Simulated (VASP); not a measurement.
Data:

```yaml
crystal:
  lattice:
    - [2.77233, 0.00000, 0.00000]
    - [0.00000, 2.77233, 0.00000]
    - [0.00000, 0.00000, 2.77233]
  atoms:
    - { symbol: Se, position: [0.00000, 0.00000, 0.00000] }
```

Computed with LDA (Ceperley-Alder, Perdew-Zunger), VASP's LDA PAW potentials (set 64) (plane waves; VASP). Run with 530 eV cut-off, 12×12×12 Γ-centred mesh, first-order Methfessel-Paxton smearing of 0.10 eV, potentials Se.

Finite-difference elastic constants of metals are sensitive to mesh and smearing; shear constants can be off by tens of GPa.

Give the elastic stiffness tensor with the ions relaxed (GPa, in the frame of the cell).

|  | xx | yy | zz | yz | xz | xy |
|---|---|---|---|---|---|---|
| xx | 146 | 58.4 | 58.4 | 0.0 | 0.0 | 0.0 |
| yy | 58.4 | 146 | 58.4 | 0.0 | 0.0 | 0.0 |
| zz | 58.4 | 58.4 | 146 | 0.0 | 0.0 | 0.0 |
| yz | 0.0 | 0.0 | 0.0 | 0.3 | 0.0 | 0.0 |
| xz | 0.0 | 0.0 | 0.0 | 0.0 | 0.3 | 0.0 |
| xy | 0.0 | 0.0 | 0.0 | 0.0 | 0.0 | 0.3 |

What does the run give for the Hill bulk modulus, Hill shear modulus, Young's modulus, Poisson's ratio?

The Hill bulk modulus is 87.6 GPa and the Hill shear modulus is 9.1 GPa. The Young's modulus is 264 kbar and the Poisson's ratio is 0.450.

The structure comes from a computed database's Se entry (Pm-3m); how it stands against other phases isn't given here. It was relaxed first.
